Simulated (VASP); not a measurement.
```yaml
crystal:
  lattice:
    - [1.48704, -2.57564, 0.00000]
    - [1.48704, 2.57564, 0.00000]
    - [0.00000, 0.00000, 3.23504]
  atoms:
    - { symbol: Al, position: [0.00000, 0.00000, 0.00000] }
    - { symbol: B, position: [0.33333, 0.66667, 0.50000] }
    - { symbol: B, position: [0.66667, 0.33333, 0.50000] }
```

Calculation: LDA (Ceperley-Alder, Perdew-Zunger), VASP's LDA PAW potentials (set 64) (plane waves; VASP 6.6.1). Settings: 520 eV cut-off, Gaussian smearing of 0.050 eV, potentials Al B.

Task: What does the run give for the band gap (along the path) with the smallest direct gap where there is one?

Result: 
* **band gap (along the path)**: none (metal, semimetal or under 0.01 eV)

The absolute energy has meaning only against runs of the same code, potentials and settings.

The compound is AlB2 in the AlB2 type structure. It was relaxed first. The electron count is odd and the run is not spin-polarised, which forces a metal.
